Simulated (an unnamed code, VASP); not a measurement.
# Cross-check of Si31O64 (V_Si) between VASP and the unnamed code

One calculation is typed for both programs; each brings its own data sets. How far apart do they land? The cell is taken from a series of runs on this material, whose earlier steps may have relaxed, scaled, displaced or heated it; both programs get it as it stands.

Calculated with the unnamed code; plane waves, with VASP 6.6.1 beside it; r2SCAN.

**1. The structure**

The cell holds 95 atoms: 31 Si and 64 O. Cell: a = 9.926 Å, b = 9.926 Å, c = 11.836 Å, α = 53.4°, β = 53.4°, γ = 73.2°. It derives from SiO2 (SiO2 (P4_2/mnm)). Nearest the centre at fractional (0.500, 0.500, 0.500): O82 at 1.87 Å, O88 at 1.88 Å, O86 at 1.90 Å, O47 at 1.91 Å, O84 at 1.91 Å, O45 at 1.91 Å, Si26 at 2.59 Å, Si6 at 2.59 Å.

**2. VASP: single point, r2SCAN**

With cell and atoms fixed, the geometry can't cause a difference; cores, projectors, grids and the points listed under the comparison can.

Lines of VASP's logs that name or quote its potential files are left out.

The input, INCAR:

```
SYSTEM = Si31O64
PREC = Accurate
ENCUT = 580
EDIFF = 1E-06
NELM = 120
ISMEAR = -1
SIGMA = 0.01
LREAL = Auto
ALGO = Normal
METAGGA = R2SCAN
LASPH = .TRUE.
NBANDS = 320
LORBIT = 11
LWAVE = .FALSE.
LCHARG = .FALSE.
ISIF = 2
ISYM = 0
GGA_COMPAT = .FALSE.
LMIXTAU = .TRUE.
KPAR = 4
```

The input, POSCAR:

```
Si31O64
1.0
    0.0000000000      8.3695907132      5.3368094992
    8.3695907132      0.0000000000      5.3368094992
    8.3695907132      8.3695907132      0.0000000000
Si O
31 64
Direct
    0.9996648190      0.0000515382      0.0002114541
    0.2494124410      0.2498914755      0.2504113608
[... 1 atom line left out ...]
    0.3763645881      0.3768123365      0.3740827804
[... 1 atom line left out ...]
    0.2568292920      0.2572399990      0.7429290700
[... 1 atom line left out ...]
    0.3764865813      0.3769150791      0.8727549039
[... 3 atom lines left out ...]
    0.3770750486      0.8718495974      0.3758042759
[... 2 atom lines left out ...]
    0.1278413427      0.6225302212      0.6246526211
[... 2 atom lines left out ...]
    0.7496087586      0.2499195086      0.2512213211
[... 1 atom line left out ...]
    0.8712938733      0.3776453874      0.3757391638
[... 1 atom line left out ...]
    0.7497369698      0.2500617145      0.7492049333
    0.6219904312      0.1283654484      0.6247879212
[... 2 atom lines left out ...]
    0.7425003370      0.7429379935      0.2574378741
    0.6226466384      0.6231351570      0.1278622445
[... 2 atom lines left out ...]
    0.6228916986      0.6233242816      0.6263947565
[... 10 atom lines left out ...]
    0.2496138700      0.2499979073      0.9047011830
[... 1 atom line left out ...]
    0.2494985761      0.2499870164      0.5958462288
    0.0272145354      0.2212257819      0.8757296184
    0.2592519658      0.4669616590      0.6371874290
    0.2207839622      0.0276170533      0.8757555054
    0.4664963593      0.2597660447      0.6368931214
    0.0027563710      0.4993635149      0.1511237576
    0.2492042228      0.7505910190      0.4029874649
    0.0031600050      0.4989249058      0.3467545973
[... 3 atom lines left out ...]
    0.2212804101      0.5287739565      0.3749517588
    0.4709136125      0.7780951978      0.1252366235
[... 3 atom lines left out ...]
    0.2489590777      0.7505703235      0.5974582906
[... 2 atom lines left out ...]
    0.2215666669      0.5287219920      0.8751356374
    0.4709033810      0.7783171989      0.6254697015
    0.4989621892      0.0030813402      0.1511960018
    0.7501815094      0.2496666629      0.4029762507
[... 2 atom lines left out ...]
    0.5283584921      0.2217378465      0.3749503604
    0.7776977278      0.4713703850      0.1252280152
[... 2 atom lines left out ...]
    0.5007111340      0.9964769522      0.6536924505
[... 1 atom line left out ...]
    0.5003371455      0.9968394646      0.8493290137
    0.7500369597      0.2494698423      0.5974852651
    0.5282948669      0.2219510691      0.8752125423
    0.7778874868      0.4713228599      0.6254859866
[... 2 atom lines left out ...]
    0.4995389231      0.4999839038      0.1491337103
    0.7497210362      0.7501920143      0.4046094955
    0.4994994560      0.4998726751      0.3419454041
    0.7496069400      0.7500574414      0.0958203832
    0.5327477261      0.7404899725      0.3635898131
    0.7784785692      0.9724730371      0.1246819189
    0.7398848577      0.5332307561      0.3637168598
    0.9720506920      0.7789114748      0.1246868711
    0.4998202095      0.5001041752      0.6585517027
[... 1 atom line left out ...]
    0.4996341719      0.5001194907      0.8513640902
[... 4 atom lines left out ...]
    0.9718944912      0.7781252103      0.6250727423
```

The input, KPOINTS:

```
Points of the shifted mesh
8
Reciprocal
 0.2500000000  0.2500000000  0.2500000000 1
 0.2500000000  0.2500000000  0.7500000000 1
 0.2500000000  0.7500000000  0.2500000000 1
 0.2500000000  0.7500000000  0.7500000000 1
 0.7500000000  0.2500000000  0.2500000000 1
 0.7500000000  0.2500000000  0.7500000000 1
 0.7500000000  0.7500000000  0.2500000000 1
 0.7500000000  0.7500000000  0.7500000000 1
```

The projector-augmented-wave data sets are Si and O (PBE family, release 64).

Started as:

```sh
> mpirun -np 8 vasp_std
```

Numbers of over 12 decimals in the logs are rounded to 6 here.

The program printed:

```text
[banner, memory and clock lines left out]
running    8 mpi-ranks, on    1 nodes
[...]
|                                                                             |
|           W    W    AA    RRRRR   N    N  II  N    N   GGGG   !!!           |
|           W    W   A  A   R    R  NN   N  II  NN   N  G    G  !!!           |
|           W    W  A    A  R    R  N N  N  II  N N  N  G       !!!           |
|           W WW W  AAAAAA  RRRRR   N  N N  II  N  N N  G  GGG   !            |
|           WW  WW  A    A  R   R   N   NN  II  N   NN  G    G                |
|           W    W  A    A  R    R  N    N  II  N    N   GGGG   !!!           |
|                                                                             |
|     For optimal performance we recommend to set                             |
|       NCORE = 2 up to number-of-cores-per-socket                            |
|     NCORE specifies how many cores store one orbital (NPAR=cpu/NCORE).      |
|     This setting can greatly improve the performance of VASP for DFT.       |
[...]
|               ----> ADVICE to this user running VASP <----                  |
|                                                                             |
|     You enforced a specific xc type in the INCAR file but a different       |
|     [... a line on the potential file left out ...]
|     I HOPE YOU KNOW WHAT YOU ARE DOING!                                     |
|                                                                             |

 LDA part: xc-table for (None), standard interpolation
 POSCAR, INCAR and KPOINTS ok, starting setup
[...]
entering main loop
       N       E                     dE             d eps       ncg     rms          rms(c)
DAV:   1     0.284939570189E+04    0.28494E+04   -0.31284E+05  5120   0.175E+03
DAV:   2    -0.939518327715E+03   -0.37889E+04   -0.37108E+04  5976   0.376E+02
DAV:   3    -0.113448673199E+04   -0.19497E+03   -0.19331E+03  6104   0.861E+01
DAV:   4    -0.113703714921E+04   -0.25504E+01   -0.25396E+01  6016   0.107E+01
[...]
DAV:  24    -0.916168884709E+03   -0.22031E-05   -0.35529E-06  3832   0.476E-03    0.328E-03
DAV:  25    -0.916168892855E+03   -0.81465E-05   -0.54475E-06  5080   0.730E-03    0.112E-03
DAV:  26    -0.916168893590E+03   -0.73537E-06   -0.26743E-07  3112   0.136E-03
   1 F= -.91616889E+03 E0= -.91616175E+03  d E =-.142879E-01
```

Parts of OUTCAR (step 2):

```text
  FREE ENERGIE OF THE ION-ELECTRON SYSTEM (eV)
  ---------------------------------------------------
  free  energy   TOTEN  =      -916.1688935905 eV

  energy  without entropy=     -916.1546056745  energy(sigma->0) =     -916.16174963

[... 2 further parts left out ...]
[key lines of the parts left out:]
E-fermi :   7.0444
```

The run ends at a pressure of 1.36 GPa, with forces up to 0.40 eV/Å.

**3. The unnamed code: single point, r2SCAN**

The unnamed code runs on its PAW soft_1 files.

The same cell, functional, mesh and smearing now go to the unnamed code.

The input, input.yaml:

```yaml
crystal:
  checkpoint: "../qm1_M3.relax.run"
  host: checkpoint
basis:
  ecutwfc: 500
  xc_grid: 2
hamiltonian:
  xc: r2scan
  pseudopotentials: { kind: paw, paw: { folder: soft_1 } }
kpoints:
  mp_grid: { grid: [2, 2, 2], shift: [0.5, 0.5, 0.5] }
scf:
  occupations: { method: fermi_dirac, width: 0.01 }
  max_iter: 80
output:
  forces: true
  eigenvalues: true
  charged_corrections: { defect_position: [0.5, 0.5, 0.5] }
checkpoint:
  read: "../qm1_M3.relax.run"
  write: "../qm1_M3.point_neutral.run"
  compress: false
  write_wavefunctions: false
  write_every: 100000
```

Started as:

```sh
> dft run input.yaml --threads 4 --pin off --max-ram 15073MiB --backend cpu --events-out ev --progress --plain --runs-dir out
```

The program printed:

```text
Warning: checkpoint.read: spin treatment differs: saved collinear, current unpolarized; the saved charge density seeds this run and the saved magnetisation is not carried: this deck is unpolarised; the saved density holds an absolute magnetisation of 3.4e0 μB; saved orbitals and DFT+U occupations are not carried; the saved kinetic-energy density and PAW projector densities are carried summed over spin
checkpoint.read: the saved state was converged at a total charge of -1 e, and this run's is 0 e: a saved density that it takes is scaled to its electron count
crystal.checkpoint: the structure is that of <dir>, a `relax` run, at its step 7: its result, under r2scan at a charge of -1 e; 95 atoms read, 0 with a starting moment; this deck's charge is 0 e; crystal.structure_sha256 for this input is
Engine: dft, aarch64-unknown-linux-gnu
Pseudopotentials: kind: paw
Pseudopotential: Si, paw, valence charge 4, recommended cutoff 500 eV (meta_gga), soft_1/Si.paw
Pseudopotential: O, paw, valence charge 6, recommended cutoff 500 eV (meta_gga), soft_1/O.paw
Functional definition: r2SCAN
  parameter k0 = 0.174
  parameter k1 = 0.065
  parameter a1 = 4.9479
  exchange = r2scan_x(k0 = k0, k1 = k1, a1 = a1)
  correlation = r2scan_c
Crystal: 95 atoms, lattice volume = 747.688 Å³
Basis set: ecut = 500 eV, 18959 PW (Γ), exchange–correlation on 150×150×180 points (8 copies of the dense FFT grid, shifted against one another)
Bands: 349, of which v1, the nominal top of the filled ones, is band 254 counted from 1 (253 counted from 0)
Symmetry: 1 space group operations
Space group: P1 (ITA 1), of the structure as read, at distance tolerance 9.1e-5 Å
k-points: 4 of 8 (time reversal used)
Non-local potential: Si, projectors of the file, l = 0: 2, l = 1: 2, l = 2: 1
Non-local potential: O, projectors of the file, l = 0: 2, l = 1: 2, l = 2: 1
PAW form: soft (Blöchl's): semilocal exchange-correlation on the pseudo side does not see the compensation charge
PAW frozen core: Si, regenerated for the run's functional (the file was generated under x = pbe(κ = 0.804, μ = 0.219515), c = pbe(β = 0.066725))
PAW frozen core: O, regenerated for the run's functional (the file was generated under x = pbe(κ = 0.804, μ = 0.219515), c = pbe(β = 0.066725))
PAW one-centre angular grid: Si, 302 points (default); XC on 160 Gauss nodes
PAW one-centre angular grid: O, 302 points (default); XC on 160 Gauss nodes
Initial density: read from a saved state, or passed on in memory by an earlier SCF of this step, an earlier step, the calling program or the single point that the run made first
Initial wavefunctions: pseudopotential atomic-orbital guess
Functional: x = r2scan, c = r2scan; τ floored in thin density (d = 2e-4 eV/Å³)
iter 1 solved again at ethr=1.73e-4 eV; its pass at ethr=3.10e-3 eV (dr2=8.79e-1 eV) is discarded
SCF iter   1: F=—  HF=-56294.701433 eV  |F-HF|=—  |Δ(HF+E_count)|=         —  Δρ=1.44e-2  dr2=8.69e-1  dr2_τ=2.76e-2  ethr=1.73e-4  ⟨swp⟩=10.5  Hψ=10667  notcnv=0  defer=14
preconditioner: auto → Resta (q_TF=auto, 2.558 Å⁻¹)  ε∞=3.4  [insulator: Δε(μ)=0.069 eV  Ē_g=19.938 eV  σ=0.010 eV  W_gap=0.94  n_scr=200 (ndim 8)  ℏωp=30.6 eV  f_vac=0.001  D(μ)=5.87/eV (n_scr^D=18)  ε∞_Penn≈3.4]
SCF iter   2: F=—  HF=-56294.699233 eV  |F-HF|=—  |Δ(HF+E_count)|=   2.20e-3  Δρ=1.16e-2  dr2=1.47e0  dr2_τ=9.30e-2  ethr=1.71e-4  ⟨swp⟩=3.0  Hψ=2414  notcnv=0  defer=354
preconditioner: auto → Kerker (q_TF=auto, 2.558 Å⁻¹)  [metal: Δε(μ)=0.014 eV  Ē_g=19.922 eV  σ=0.010 eV  W_gap=0.33  n_scr=200 (ndim 8)  ℏωp=30.6 eV  f_vac=0.001  D(μ)=43.72/eV (n_scr^D=424)]
SCF iter   3: F=—  HF=-56294.592878 eV  |F-HF|=—  |Δ(HF+E_count)|=   1.06e-1  Δρ=5.65e-3  dr2=2.16e-1  dr2_τ=1.50e-2  ethr=1.71e-4  ⟨swp⟩=2.0  Hψ=1844  notcnv=0  defer=354
preconditioner: auto → Resta (q_TF=auto, 2.558 Å⁻¹)  ε∞=3.4  [insulator: Δε(μ)=0.022 eV  Ē_g=19.918 eV  σ=0.010 eV  W_gap=0.50  n_scr=200 (ndim 8)  ℏωp=30.6 eV  f_vac=0.001  D(μ)=39.78/eV (n_scr^D=364)  ε∞_Penn≈3.4]
SCF iter   4: F=—  HF=-56294.654328 eV  |F-HF|=—  |Δ(HF+E_count)|=   6.15e-2  Δρ=1.13e-2  dr2=1.65e0  dr2_τ=7.26e-2  ethr=4.25e-5  ⟨swp⟩=3.0  Hψ=2179  notcnv=0  defer=132  recentre
automatic band count: iteration 4 solves 294 bands in place of 349: the levels show a gap, and the empty bands left out lie too high to hold charge; the band table lists the bands solved (type scf.n_extra_bands for more)
SCF iter   5: F=—  HF=-56294.587900 eV  |F-HF|=—  |Δ(HF+E_count)|=   6.64e-2  Δρ=5.35e-3  dr2=2.97e-1  dr2_τ=1.11e-2  ethr=4.25e-5  ⟨swp⟩=3.0  Hψ=1856  notcnv=0  defer=132
SCF iter   6: F=—  HF=-56294.576353 eV  |F-HF|=—  |Δ(HF+E_count)|=   1.15e-2  Δρ=1.10e-3  dr2=8.36e-3  dr2_τ=5.85e-4  ethr=4.25e-5  ⟨swp⟩=2.0  Hψ=1048  notcnv=0  defer=132
[...]
k-point 2: bands = [... 250 lower, 9.0748, 9.1471, 9.2584, 9.3070, 9.3345, 9.5421, 17.0782, 17.7238, ... 91 higher]
  k-point 3: bands = [... 250 lower, 9.0745, 9.1473, 9.2584, 9.3068, 9.3347, 9.5423, 17.0782, 17.7237, ... 91 higher]
```

It took 2.9 min on 4 threads of Arm Neoverse V2, shared host; peak memory 6 GiB.

**4. Side by side**

Known differences besides the potentials themselves: VASP keeps PBE cores, the unnamed code makes them for the functional; the cutoff is 500 eV in the unnamed code and 580 eV in VASP (PREC = Accurate, projectors in real space). Total energies have different zeros and are not compared.

Compared:

```
              quantity  unnamed  VASP  difference
gap on the k mesh (eV)   0.026  0.024      +0.002
```

Forces on 10 of the 95 atoms, those with the largest forces and the largest differences (eV/Å; atoms numbered as in POSCAR):

```
atom        unnamed x, y, z           VASP x, y, z
Si12   -0.180, 0.113, 0.197   -0.148, 0.080, 0.176
Si15  -0.103, 0.180, -0.193  -0.070, 0.149, -0.171
Si20   0.112, -0.170, 0.196   0.079, -0.138, 0.174
Si27   0.046, 0.053, -0.243   0.034, 0.044, -0.191
 O45   0.174, -0.246, 0.242   0.175, -0.249, 0.251
 O47   -0.235, 0.192, 0.241   -0.238, 0.194, 0.249
 O82  -0.166, -0.174, 0.027  -0.120, -0.127, 0.026
 O84  0.228, -0.189, -0.247  0.230, -0.191, -0.255
 O86  -0.202, 0.234, -0.241  -0.203, 0.236, -0.250
 O88   0.180, 0.171, -0.028   0.133, 0.125, -0.027
```

The forces differ by 15 meV/Å r.m.s., which is 17.7 % of the r.m.s. force of 0.084 eV/Å (both taken over all components). A gap on the mesh is an upper bound, since the band edges may lie between its points.

**5. What came out**

```
r.m.s. force difference (single point, r2SCAN) : 15 meV/Å
```

In words: The r.m.s. force difference is 15 meV/Å (single point, r2SCAN), beyond the 12 meV/Å picked in this series as the mark of a large difference. What causes the difference of the single point, r2SCAN pair stays open here. Such differences can come from data sets, numerical settings and the points named under the comparisons, not from the functional's error against experiment.

[Lines on the potential files, build, host, timing and source positions are cut from VASP's logs without a mark.]

[Logs are printed without paths, hosts, clocks, repeated set-up lines and the standing remarks that a program may print on its own settings, such as how far it seeks lower states.]

[Hosts, paths, dates, database ids (printed as entryN), source tags and the programs' standing remarks are cut or masked in the printed files.]

[VASP runs that did not converge can be left out without a line of their own.]
